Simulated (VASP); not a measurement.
# Band edges against the vacuum: InSb(110), part 3 of 3

Where do the bulk band edges lie against the vacuum outside InSb(110)?

VASP 6.6.1; PBEsol; plane waves and PAW (In, Sb).

So far, gap on the k-mesh (eV): step 4 (relaxing the slab) 0.278.

### Step 5. Vacuum level and density of states

A static run writes the electrostatic potential without exchange and correlation (LVHAR), which is flat in the vacuum and gives the level to count from. The dipole correction cancels the field that unlike faces would set up across the vacuum.

Contents of INCAR:

```
SYSTEM = InSb
PREC = Normal
ENCUT = 320
EDIFF = 1E-06
NELM = 120
ISMEAR = 0
SIGMA = 0.03
LREAL = Auto
ALGO = Fast
GGA = PS
NBANDS = 54
LORBIT = 11
LWAVE = .FALSE.
LCHARG = .TRUE.
KPAR = 2
LASPH = .TRUE.
IDIPOL = 3
LDIPOL = .TRUE.
DIPOL = 0.5 0.5 0.5
LVHAR = .TRUE.
LVACPOTAV = .TRUE.
NEDOS = 1500
```

Contents of POSCAR:

```
InSb
1.0
    4.6314389722      0.0000000000      0.0000000000
    0.0000000000      6.5498438078      0.0000000000
    0.0000000000      0.0000000000     34.5257558888
In Sb
9 9
Direct
    0.0000000000      0.0623965858      0.2481593629
    0.5000000000      0.4804382840      0.2948790193
    0.0000000000      0.9897774076      0.3665048626
    0.5000000000      0.4902648080      0.4317907518
    0.0000000000      0.9941234050      0.5000000000
    0.5000000000      0.4902648080      0.5682092482
    0.0000000000      0.9897774076      0.6334951374
    0.5000000000      0.4804382840      0.7051209807
    0.0000000000      0.0623965858      0.7518406371
    0.0000000000      0.7320757528      0.2999035631
    0.5000000000      0.2688169487      0.2227973497
    0.0000000000      0.7405900901      0.4333466442
    0.5000000000      0.2413341927      0.3642505277
    0.0000000000      0.7405900901      0.5666533558
    0.5000000000      0.2444884558      0.5000000000
    0.0000000000      0.7320757528      0.7000964369
    0.5000000000      0.2413341927      0.6357494723
    0.5000000000      0.2688169487      0.7772026503
```

Contents of KPOINTS:

```
Automatic mesh
0
Gamma
5 4 1
0 0 0
```

Contents of KPOINTS_OPT:

```
Line mode
14
Line-mode
Reciprocal
  0.00000000   0.00000000   0.00000000 GAMMA
  0.50000000   0.00000000   0.00000000 X

  0.50000000   0.00000000   0.00000000 X
  0.50000000   0.50000000   0.00000000 S

  0.50000000   0.50000000   0.00000000 S
  0.00000000   0.50000000   0.00000000 Y

  0.00000000   0.50000000   0.00000000 Y
  0.00000000   0.00000000   0.00000000 GAMMA

  0.00000000   0.00000000   0.00000000 GAMMA
  0.50000000   0.50000000   0.00000000 S
```

The projector-augmented-wave data sets are In and Sb (PBE family, release 64).

Run with:

```bash
$ mpirun -np 4 vasp_std
```

The program printed:

```text
[banner, memory and clock lines left out]
running    4 mpi-ranks, on    1 nodes
 distrk:  each k-point on    2 cores,    2 groups
 distr:  one band on    1 cores,    2 groups

 POSCAR found type information on POSCAR InSb
 POSCAR found :  2 types and      18 ions
 [... a notice as in an earlier step ...]

 LDA part: xc-table for (Slater+PW92), standard interpolation
 POSCAR, INCAR and KPOINTS ok, starting setup
 FFT: planning ... GRIDC
 FFT: planning ... GRID_SOFT
 FFT: planning ... GRID
 WAVECAR not read
 entering main loop
       N       E                     dE             d eps       ncg     rms          rms(c)
DAV:   1     0.285467655120E+03    0.28547E+03   -0.16200E+04   972   0.647E+02
DAV:   2    -0.356021505920E+02   -0.32107E+03   -0.30914E+03  1256   0.133E+02
DAV:   3    -0.674002742188E+02   -0.31798E+02   -0.31336E+02  1216   0.443E+01
DAV:   4    -0.686890414909E+02   -0.12888E+01   -0.12849E+01  1296   0.102E+01
DAV:   5    -0.687378485018E+02   -0.48807E-01   -0.48790E-01  1360   0.223E+00    0.120E+01
RMM:   6    -0.676166770672E+02    0.11212E+01   -0.92075E-01   994   0.201E+00    0.692E+00
RMM:   7    -0.672442749902E+02    0.37240E+00   -0.16180E+00  1119   0.263E+00    0.954E-01
RMM:   8    -0.672237603129E+02    0.20515E-01   -0.15590E-01  1096   0.124E+00    0.534E-01
RMM:   9    -0.672277939216E+02   -0.40336E-02   -0.34651E-02  1278   0.597E-01    0.328E-01
RMM:  10    -0.672298764041E+02   -0.20825E-02   -0.70604E-03  1255   0.268E-01    0.102E-01
RMM:  11    -0.672301445734E+02   -0.26817E-03   -0.18069E-03  1390   0.123E-01    0.677E-02
RMM:  12    -0.672305283957E+02   -0.38382E-03   -0.39101E-04  1180   0.565E-02    0.208E-02
RMM:  13    -0.672307209902E+02   -0.19259E-03   -0.11588E-04  1291   0.311E-02    0.992E-03
RMM:  14    -0.672309112660E+02   -0.19028E-03   -0.68413E-05  1149   0.193E-02    0.969E-03
RMM:  15    -0.672309597621E+02   -0.48496E-04   -0.15797E-05  1101   0.104E-02    0.368E-03
RMM:  16    -0.672309944249E+02   -0.34663E-04   -0.12705E-05  1070   0.750E-03    0.459E-03
RMM:  17    -0.672310141031E+02   -0.19678E-04   -0.62831E-06  1014   0.529E-03    0.358E-03
RMM:  18    -0.672310333283E+02   -0.19225E-04   -0.20281E-06   917   0.315E-03    0.161E-03
RMM:  19    -0.672310401208E+02   -0.67925E-05   -0.12501E-06   910   0.225E-03    0.129E-03
RMM:  20    -0.672310562437E+02   -0.16123E-04   -0.70841E-07   777   0.166E-03    0.539E-04
RMM:  21    -0.672310623443E+02   -0.61006E-05   -0.23953E-07   570   0.959E-04    0.312E-04
RMM:  22    -0.672310646601E+02   -0.23157E-05   -0.90481E-08   473   0.816E-04    0.117E-04
RMM:  23    -0.672310651893E+02   -0.52918E-06   -0.15479E-08   360   0.705E-04
|                                                                             |
|           W    W    AA    RRRRR   N    N  II  N    N   GGGG   !!!           |
|           W    W   A  A   R    R  NN   N  II  NN   N  G    G  !!!           |
|           W    W  A    A  R    R  N N  N  II  N N  N  G       !!!           |
|           W WW W  AAAAAA  RRRRR   N  N N  II  N  N N  G  GGG   !            |
|           WW  WW  A    A  R   R   N   NN  II  N   NN  G    G                |
|           W    W  A    A  R    R  N    N  II  N    N   GGGG   !!!           |
|                                                                             |
|     Did not find any points to average over, which means that no vacuum     |
|     field-free region was found. Please increase the size of  your cell     |
|     in the dimension of the dipole correction to obtain accurate            |
|     workfunction values.                                                    |
|                                                                             |

   1 F= -.67231065E+02 E0= -.67231065E+02  d E =-.159044E-11
 Start KPOINTS_OPT (optional k-point list driver)
k-point batch [1-9\70]
       N       E                     dE             ncg
DAV:   1     0.679314133243E+03   -0.19770E+04      972
DAV:   2    -0.216669780231E+04   -0.28460E+04     1200
DAV:   3    -0.245864464133E+04   -0.29195E+03     1216
DAV:   4    -0.247040874091E+04   -0.11764E+02     1296
DAV:   5    -0.247082946060E+04   -0.42072E+00     1336
DAV:   6    -0.247084988503E+04   -0.20424E-01     1362
DAV:   7    -0.247085066282E+04   -0.77779E-03     1352
DAV:   8    -0.247085070095E+04   -0.38124E-04     1298
DAV:   9    -0.247085070299E+04   -0.20450E-05     1040
DAV:  10    -0.247085070309E+04   -0.93242E-07      786
[...]
k-point batch [64-70\70]
       N       E                     dE             ncg
DAV:   1     0.152880642985E+04   -0.85758E+04      756
DAV:   2    -0.637564337847E+03   -0.21664E+04     1024
DAV:   3    -0.840198543477E+03   -0.20263E+03      912
DAV:   4    -0.847789813426E+03   -0.75913E+01     1056
DAV:   5    -0.848066740755E+03   -0.27693E+00     1000
DAV:   6    -0.848079908346E+03   -0.13168E-01     1056
DAV:   7    -0.848080786016E+03   -0.87767E-03     1056
DAV:   8    -0.848080814328E+03   -0.28312E-04      952
DAV:   9    -0.848080815547E+03   -0.12187E-05      768
DAV:  10    -0.848080815644E+03   -0.97426E-07      640
```

The job ended after 2.2 min (4 MPI ranks of Intel Xeon 6975P-C (Granite Rapids), shared host; peak memory 1.4 GiB; 7.9 min of CPU time).

From OUTCAR (step 5):

```text
   NELECT =      72.0000    total number of electrons

 dipolmoment           0.000000      0.000000      0.000000 electrons x Angstroem

 E-fermi :   0.5756

 k-point     1 :       0.0000    0.0000    0.0000
  band No.  band energies     occupation
    ...
     32       0.1356      2.00000
     33       0.1490      2.00000
     34       0.2113      2.00000
     35       0.3430      2.00000
     36       0.4409      2.00000
     37       0.7193      0.00000
     38       1.4480      0.00000
     39       1.6191      0.00000
     40       1.6866      0.00000
     41       1.7621      0.00000
    ...

  Total       -2.2280522     -1.8838541     -0.9523478      0.0000000      0.0000000      0.0000000
  in kB       -3.4083631     -2.8818260     -1.4568541      0.0000000      0.0000000      0.0000000
  external PRESSURE =      -2.5823478 kB  Pullay stress =       0.0000000 kB

 POSITION                                       TOTAL-FORCE (eV/Angst)
 -----------------------------------------------------------------------------------
      0.00000      0.40869      8.56789         0.000000     -0.002548     -0.007353
      2.31572      3.14680     10.18092        -0.000000      0.019937      0.009254
      0.00000      6.48289     12.65386        -0.000000     -0.000764      0.002587
      2.31572      3.21116     14.90790        -0.000000     -0.014132      0.020415
      0.00000      6.51135     17.26288        -0.000000      0.003343     -0.000000
      2.31572      3.21116     19.61785        -0.000000     -0.014132     -0.020415
      0.00000      6.48289     21.87190        -0.000000     -0.000764     -0.002587
      2.31572      3.14680     24.34483        -0.000000      0.019937     -0.009254
      0.00000      0.40869     25.95787         0.000000     -0.002548      0.007353
      0.00000      4.79498     10.35440         0.000000      0.004433      0.003441
      2.31572      1.76071      7.69225         0.000000     -0.002219      0.020669
      0.00000      4.85075     14.96162        -0.000000     -0.013612     -0.007098
      2.31572      1.58070     12.57602        -0.000000      0.005957      0.011344
      0.00000      4.85075     19.56414        -0.000000     -0.013612      0.007098
      2.31572      1.60136     17.26288        -0.000000      0.002553     -0.000000
      0.00000      4.79498     24.17136         0.000000      0.004433     -0.003441
      2.31572      1.58070     21.94973        -0.000000      0.005957     -0.011344
      2.31572      1.76071     26.83351         0.000000     -0.002219     -0.020669
 -----------------------------------------------------------------------------------
    total drift:                                0.000000      0.016530     -0.000000

  FREE ENERGIE OF THE ION-ELECTRON SYSTEM (eV)
  ---------------------------------------------------
  free  energy   TOTEN  =       -67.2310651893 eV

  energy  without entropy=      -67.2310651893  energy(sigma->0) =      -67.23106519

 vacuum level on the upper side and lower side of the slab         4.953         4.953

[... 7 parts as in an earlier step ...]

[... 10 further parts left out ...]
```

Numbers from this step:

* electronic cycles: 23
* Fermi energy: 0.5756 eV
* least gap on mesh and path: 0.2784 eV
* least direct gap on mesh and path: 0.2784 eV
* vacuum levels: 4.953, 4.953 eV
* ionisation potentials of the upper and lower face: 4.512, 4.512 eV
* electron affinities of the upper and lower face: 4.234, 4.234 eV

The electronic bands at the labelled points (eV, zero at the valence-band top; v1 is the highest filled band, c1 the lowest empty one):

```csv
point,v4,v3,v2,v1,c1,c2,c3,c4
Γ,-0.29,-0.23,-0.10,0.00,0.28,1.01,1.18,1.25
0.46 of the way,-1.01,-0.95,-0.78,-0.44,1.30,1.42,1.54,1.78
X,-1.45,-1.17,-1.09,-0.94,0.68,0.70,1.29,1.46
0.46 of the way,-1.23,-1.19,-0.98,-0.88,0.88,0.96,1.58,1.63
S,-1.13,-1.06,-0.78,-0.75,0.52,0.95,1.08,1.82
0.46 of the way,-1.01,-0.98,-0.74,-0.72,1.38,1.49,1.54,1.78
Y,-0.91,-0.88,-0.84,-0.80,0.52,0.67,0.77,1.07
0.54 of the way,-0.47,-0.45,-0.43,-0.39,0.84,0.90,0.99,1.18
Γ,-0.29,-0.23,-0.10,0.00,0.28,1.01,1.18,1.25
0.46 of the way,-0.94,-0.85,-0.55,-0.51,1.07,1.43,1.48,1.76
S,-1.13,-1.06,-0.78,-0.75,0.52,0.95,1.08,1.82
```

Of the projections kept (In, Sb), the largest for each band there; the rest of the weight can lie on other orbitals:

```csv
point,v4,v3,v2,v1,c1,c2,c3,c4
Γ,Sb 0.57,Sb 0.55,Sb 0.60,Sb 0.62,In 0.52,Sb 0.51,In 0.58,In 0.66
X,Sb 0.51,In 0.50,Sb 0.58,Sb 0.58,In 0.83,In 0.84,In 0.67,In 0.63
S,In 0.50,Sb 0.52,Sb 0.57,Sb 0.61,In 0.72,In 0.59,In 0.69,In 0.55
Y,Sb 0.51,Sb 0.51,Sb 0.54,Sb 0.55,In 0.69,In 0.62,In 0.73,In 0.55
Γ,Sb 0.57,Sb 0.55,Sb 0.60,Sb 0.62,In 0.52,Sb 0.51,In 0.58,In 0.66
S,In 0.50,Sb 0.52,Sb 0.57,Sb 0.61,In 0.72,In 0.59,In 0.69,In 0.55
```

The planar average of the electrostatic potential oscillates, so the rows of the table below give means over windows of 2.37 Å about each position, cut where the curve ends. Its maxima inside the range that stand out by 2 % of the span (Å: eV): 9.1: -1.45, 11.4: 0.975, 13.8: 0.716, 16.1: 0.861, 18.4: 0.861, 20.7: 0.716, 23.1: 0.975, 25.5: -1.45. Its minima: 7.9: -6.00, 10.2: -8.35, 12.6: -8.17, 15.0: -8.18, 17.3: -8.20, 19.5: -8.18, 21.9: -8.17, 24.3: -8.35, 26.6: -6.00.

Zero at the Fermi level. The planar average of the electrostatic potential by height; means over each step:

height (Å), planar average of the electrostatic potential (eV) and a bar from the least value:
```
     1.19       4.38 ##############################
     3.56       4.38 ##############################
     5.93       3.57 ###########################
     8.29      -3.36 ####
    10.67      -3.94 ##
    13.04      -3.72 ###
    15.41      -3.74 ##
    17.77      -3.75 ##
    20.14      -3.75 ##
    22.52      -3.78 ##
    24.89      -4.47 
    27.25      -1.37 ###########
    29.62       4.32 ##############################
    32.00       4.38 ##############################
    34.37       4.38 ##############################
```

Density of states in the PAW spheres, an atom over height of the layer and energy from the Fermi level.

Ten even steps from '0' (0.00 states/eV) to '9' (1.19 states/eV), each cell a mean:
```
000000000000000
000000000000000
000110011101000
331221121222133
643334333343346
535334444443535
335445444444533
234345434443432
122223433332221
011112212111110
001000000000100
011000000000110
131101101111131
021002101110120
145113312221541
189229926662981
002003302220200
000000000000000
000000000000000
000000000000000
000000000000000
000000000000000
```
Columns: height of the layer (Å) from 7.7 to 26.8 (not evenly spaced); rows upwards: energy from the Fermi level (eV) from -7.9 to 0.5.

Valence density in the cb plane at fractional x = 0.000, with atoms of In and Sb within 0.2 Å of it. It is the smooth field of the valence electrons, not physical close to the nuclei.

Values in e/Å³, 10 rows by 16 columns, each cell a mean:
```
 0.00  0.00  0.00  0.00  0.00  0.00  0.01  0.06  0.13  0.25  0.24  0.21  0.06  0.15  0.23  0.23
 0.00  0.00  0.00  0.00  0.00  0.00  0.00  0.02  0.10  0.33  0.29  0.33  0.16  0.22  0.34  0.31
 0.00  0.00  0.00  0.00  0.00  0.00  0.00  0.01  0.06  0.29 -0.11  0.30  0.09  0.16  0.18  0.06
 0.00  0.00  0.00  0.00  0.00  0.00  0.00  0.00  0.03  0.24  0.27  0.23  0.04  0.08  0.29  0.30
 0.00  0.00  0.00  0.00  0.00  0.00  0.00  0.00  0.02  0.10  0.21  0.09  0.02  0.03  0.14  0.16
 0.00  0.00  0.00  0.00  0.00  0.00  0.00  0.01  0.02  0.04  0.05  0.03  0.01  0.02  0.04  0.04
 0.00  0.00  0.00  0.00  0.00  0.00  0.01  0.03  0.05  0.03  0.02  0.02  0.03  0.02  0.01  0.01
 0.00  0.00  0.00  0.00  0.00  0.00  0.01  0.07  0.13  0.07  0.02  0.03  0.07  0.05  0.01  0.01
 0.00  0.00  0.00  0.00  0.00  0.00  0.01  0.11  0.08  0.11  0.04  0.06  0.13  0.11  0.03  0.02
 0.00  0.00  0.00  0.00  0.00  0.00  0.01  0.09  0.03  0.12  0.08  0.12  0.05  0.11  0.08  0.07
```
Columns run along c (16.0 Å, from fractional 0.00 to 0.47 of the cell), rows up along b (6.5 Å). Atoms in or near the plane, at fractional coordinates: In at (0.25, 0.06), In at (0.37, 0.99), Sb at (0.30, 0.73), Sb at (0.43, 0.74).

Electrostatic potential energy in the cb plane at fractional x = 0.000, with atoms of In and Sb within 0.2 Å of it. With pseudopotentials it is smooth inside the atoms' cores, unlike the true potential.

Values in eV, 10 rows by 16 columns, each cell a mean:
```
  5   5   5   5   5   5   4  -2 -19  -9  -2  -6 -30 -21  -2  -2
  5   5   5   5   5   5   4   3   0 -11 -44 -10 -11  -7 -30 -39
  5   5   5   5   5   5   5   4   3 -24 -57 -22   2   1 -45 -54
  5   5   5   5   5   5   5   5   4 -11 -46  -9   4   3 -26 -34
  5   5   5   5   5   5   5   5   4   2  -3   2   4   4   1   0
  5   5   5   5   5   5   5   5   4   4   3   4   5   4   4   4
  5   5   5   5   5   5   5   4   3   3   4   4   4   4   4   4
  5   5   5   5   5   5   5   2  -8  -2   3   4   2   3   4   4
  5   5   5   5   5   5   4  -6 -29 -17   3   1 -14  -7   4   4
  5   5   5   5   5   5   4  -8 -33 -20   2  -5 -31 -21   2   3
```
Columns run along c (16.0 Å, from fractional 0.00 to 0.47 of the cell; values clipped at the 3rd and 97th percentile), rows up along b (6.5 Å). Atoms in or near the plane, at fractional coordinates: In at (0.25, 0.06), In at (0.37, 0.99), Sb at (0.30, 0.73), Sb at (0.43, 0.74).

The map of layer states is cut here 0.5 eV above the Fermi level, so it leaves out the states above that.

The vacuum level lies 4.51 eV above the highest filled level at the upper face; both faces agree, as the slab has next to no dipole.

The program found no field-free point at its default tolerance, but its printed level agrees with the flat part of the planar average.

### Step 6. Lining up bulk and slab

This step: band edges against the vacuum, PBEsol; plane waves and PAW (VASP 6.6.1).

This step runs nothing: it gathers the runs above.

Numbers from this step:

* ionisation energy: 4.478 eV
* offset spread: 0.009500 eV
* bulk gap: 0 eV
* slab gap: 0.2784 eV
* buckling: 0.8756 Å
* tilt: 32.93 degree
* surface energy, relaxed: 0.4626 J/m²

The averaged core potentials of the four middle atoms lie -3.219 eV from those of the bulk run. The Fermi level of the gapless bulk (3.693 eV), moved by that offset, is taken from the upper vacuum level (4.953 eV).

### Step 7. Results

```json
{
 "ionisation energy": "4.48 eV",
 "buckling": "0.876 Å",
 "surface energy, relaxed": "0.463 J/m²"
}
```

In words: The bulk Fermi level lies 4.48 eV below the vacuum of InSb(110); the bulk gap is closed at this level, so no affinity is given. The top layer buckles by 0.88 Å, a tilt of 33°, with Sb outermost, as the anion takes the dangling-bond electrons and the cation flattens towards sp². The surface costs 0.46 J/m². The offsets of the four middle atoms spread by 0.01 eV; a shift common to all four would not show in it. One thickness was run. Semilocal band edges put the valence top too high and the gap too small. Spin-orbit coupling, left out here, would raise the valence top further.

[Lines on the potential files, build, host, timing and source positions are cut from VASP's logs without a mark.]

[Logs are printed without paths, hosts, clocks, repeated set-up lines and the standing remarks that a program may print on its own settings, such as how far it seeks lower states.]

[Hosts, paths, dates, database ids (printed as entryN), source tags and the programs' standing remarks are cut or masked in the printed files.]

[Runs that stopped without an error message from VASP are left out.]

[In band tables of VASP the shares of atoms and orbitals are scaled to a sum of 1 inside the atoms' spheres.]
